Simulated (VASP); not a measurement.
Method: PBE GGA, VASP's PBE PAW potentials (set 64) (plane waves; VASP 6.6.1).

Input for VASP

INCAR:
```
SYSTEM = Ga35CN35
PREC = Normal
ENCUT = 400
EDIFF = 1E-5
NELM = 100
ALGO = Fast
LREAL = Auto
LASPH = .TRUE.
ISMEAR = 0
SIGMA = 0.05
GGA = PE
LMAXMIX = 4
LWAVE = .TRUE.
LCHARG = .FALSE.
NELMIN = 4
ISYM = 0
NELECT = 285.0
ISPIN = 2
NUPDOWN = 3
MAGMOM = 71*0.0423
LORBIT = 10
IBRION = 2
ISIF = 2
NSW = 70
EDIFFG = -0.03
```

KPOINTS:
```
kpoints
0
gamma
 1 1 1
```

POSCAR:
```
Ga35CN35
1
    4.8683178924    -8.4321738171     0.0000000000
    4.8683178924     8.4321738171     0.0000000000
    0.0000000000     0.0000000000    10.5562839808
Ga N C
35 35 1
Direct
  0.2222220000   0.1111110000   0.2500000000
  0.1111110000   0.2222220000   0.0000000000
  0.2222220000   0.1111110000   0.7500000000
  0.1143040000   0.2292750000   0.4991640000
  0.2241610000   0.4468770000   0.2463860000
  0.1111110000   0.5555560000   0.0000000000
  0.2222220000   0.4444440000   0.7500000000
  0.1165750000   0.5592320000   0.4976270000
  0.2222220000   0.7777780000   0.2500000000
  0.1111110000   0.8888890000   0.0000000000
  0.2222220000   0.7777780000   0.7500000000
  0.1111110000   0.8888890000   0.5000000000
  0.5555560000   0.1111110000   0.2500000000
  0.4444440000   0.2222220000   0.0000000000
  0.5555560000   0.1111110000   0.7500000000
  0.4444440000   0.2222220000   0.5000000000
  0.5555560000   0.4444440000   0.2500000000
  0.4444440000   0.5555560000   0.0000000000
  0.5555560000   0.4444440000   0.7500000000
  0.5555560000   0.7777780000   0.2500000000
  0.4444440000   0.8888890000   0.0000000000
  0.5555560000   0.7777780000   0.7500000000
  0.4444440000   0.8888890000   0.5000000000
  0.8888890000   0.1111110000   0.2500000000
  0.7777780000   0.2222220000   0.0000000000
  0.8888890000   0.1111110000   0.7500000000
  0.7777780000   0.2222220000   0.5000000000
  0.8888890000   0.4444440000   0.2500000000
  0.7777780000   0.5555560000   0.0000000000
  0.8888890000   0.4444440000   0.7500000000
  0.7777780000   0.5555560000   0.5000000000
  0.8888890000   0.7777780000   0.2500000000
  0.7777780000   0.8888890000   0.0000000000
  0.8888890000   0.7777780000   0.7500000000
  0.7777780000   0.8888890000   0.5000000000
  0.2230240000   0.1109330000   0.4369140000
  0.1127640000   0.2231290000   0.1907720000
  0.2222220000   0.1111110000   0.9385000000
  0.1115730000   0.2263300000   0.6907780000
  0.1104000000   0.5608080000   0.1861460000
  0.2222220000   0.4444440000   0.9385000000
  0.1071780000   0.5575270000   0.6880230000
  0.2218370000   0.7736460000   0.4382230000
  0.1111110000   0.8888890000   0.1885000000
  0.2222220000   0.7777780000   0.9385000000
  0.1111110000   0.8888890000   0.6885000000
  0.5555560000   0.1111110000   0.4385000000
  0.4444440000   0.2222220000   0.1885000000
  0.5555560000   0.1111110000   0.9385000000
  0.4444440000   0.2222220000   0.6885000000
  0.5521950000   0.4450430000   0.4363450000
  0.4401540000   0.5520230000   0.1862590000
  0.5555560000   0.4444440000   0.9385000000
  0.4470790000   0.5581550000   0.6840950000
  0.5564240000   0.7784710000   0.4365870000
  0.4444440000   0.8888890000   0.1885000000
  0.5555560000   0.7777780000   0.9385000000
  0.4444440000   0.8888890000   0.6885000000
  0.8888890000   0.1111110000   0.4385000000
  0.7777780000   0.2222220000   0.1885000000
  0.8888890000   0.1111110000   0.9385000000
  0.7777780000   0.2222220000   0.6885000000
  0.8888890000   0.4444440000   0.4385000000
  0.7777780000   0.5555560000   0.1885000000
  0.8888890000   0.4444440000   0.9385000000
  0.7777780000   0.5555560000   0.6885000000
  0.8888890000   0.7777780000   0.4385000000
  0.7777780000   0.8888890000   0.1885000000
  0.8888890000   0.7777780000   0.9385000000
  0.7777780000   0.8888890000   0.6885000000
  0.4483370000   0.5539200000   0.5005900000
```

POTCAR, in this order: Ga N C (PBE.64 set). Program: vasp_gam.

NUPDOWN holds the cell in a high-spin state with three unpaired electrons. This isn't the ground state by necessity: the lowest empty spin-down level ends below the highest filled spin-up level, so a lower spin may be lower in energy. The cell is charged, with a uniform compensating background. The supercell is sampled at Γ alone, which is coarse: total energies, pressure and levels can be off, energies of defects by several tenths of an eV.

Estimate the energy per atom (σ→0) after relaxing the atoms in this fixed cell and spin state.

The energy per atom (σ→0) is -5.913 eV/atom.

OSZICAR:
```
...
  27 F= -.41982486E+03 E0= -.41982486E+03  d E =-.210011E-02  mag=     3.0000
       N       E                     dE             d eps       ncg     rms          rms(c)
DAV:   1    -0.419825194477E+03   -0.33868E-03   -0.22426E-01   732   0.123E+00    0.917E-02
RMM:   2    -0.419825561589E+03   -0.36711E-03   -0.43789E-03   722   0.147E-01    0.392E-02
RMM:   3    -0.419825611427E+03   -0.49838E-04   -0.75975E-04   806   0.553E-02    0.290E-02
RMM:   4    -0.419825594562E+03    0.16865E-04   -0.95572E-05   725   0.227E-02    0.122E-02
RMM:   5    -0.419825594936E+03   -0.37438E-06   -0.26872E-05   462   0.118E-02
  28 F= -.41982559E+03 E0= -.41982559E+03  d E =-.739144E-03  mag=     3.0000
```

The cell is a supercell with a defect, built from GaN (wurtzite): C_Ga-vac_N, charge -1.
